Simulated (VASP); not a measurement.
A cell of Na (bcc) near equilibrium:

```
Na
1.0
   -2.06807     2.06807     2.06807
    2.06807    -2.06807     2.06807
    2.06807     2.06807    -2.06807
Na
1
Cartesian
  0.00000   0.00000   0.00000
```

These are PBEsol GGA, VASP's PBE PAW potentials (set 64) (plane waves; VASP) values and carry that method's errors.

| run | ΔE (meV/atom) | σxx | σyy | σzz | largest shear component, with its sign (GPa) | largest force (eV/Å) |
|---|---|---|---|---|---|---|
| as it is | 0.0 | 0.17 | 0.17 | 0.17 | 0.00 | 0.000 |
| after one change | 6.1 | 0.71 | 0.82 | 0.71 | 0.00 | 0.000 |
Stress is in GPa, positive when the cell is compressed.

Which change was made?
A. biaxial strain of -3.0 % in the xz plane
B. biaxial strain of +0.5 % in the xy plane
C. biaxial strain of +1.0 % in the xy plane
D. biaxial strain of +1.5 % in the xy plane

A, biaxial strain of -3.0 % in the xz plane

The compound is Na in the bcc structure. The rise in pressure shows the compression, and the equal σxx and σzz show the plane. The order of σyy and σxx is not physical: bcc Na resists tetragonal shear weakly but positively, so the squeezed axes should carry the larger stress. So small a difference in a soft metal needs stresses converged with k-mesh and smearing (here 12×12×12 and 0.1 eV).
